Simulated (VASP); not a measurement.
Band gaps of YN (space group Fm-3m) from VASP (PAW), without and with spin-orbit coupling. Semilocal levels are at their own relaxed cell, hybrids and mBJ at PBE's; 0.00 means no gap at that level.

The cell of the PBEsol run:

```
YN
1.0
    0.00000     2.42786     2.42786
    2.42786     0.00000     2.42786
    2.42786     2.42786     0.00000
N Y
1 1
Cartesian
  0.00000   0.00000   0.00000
  2.42786   2.42786   2.42786
```

```json
[
 {"level": "PBEsol", "gap without SOC (eV)": "0.07", "gap with SOC (eV)": "___", "shift (eV)": "___"}
]
```

### Question
What belongs in the gaps?

### Answer

- PBEsol, gap with SOC (eV): 0.05
- PBEsol, shift (eV): -0.02

Only levels that ran to the end are used. Left out are those held back, those with too coarse a band path, GW runs whose mesh misses a band edge, hybrids' fits of cells that aren't cubic and levels without matching references; a question may draw on a part of the rest.

The structure comes from a measured YN entry (Fm-3m) of the Crystallography Open Database, whose conditions weren't checked. It was relaxed first. Symmetry was kept, so distortions that lower it aren't found.
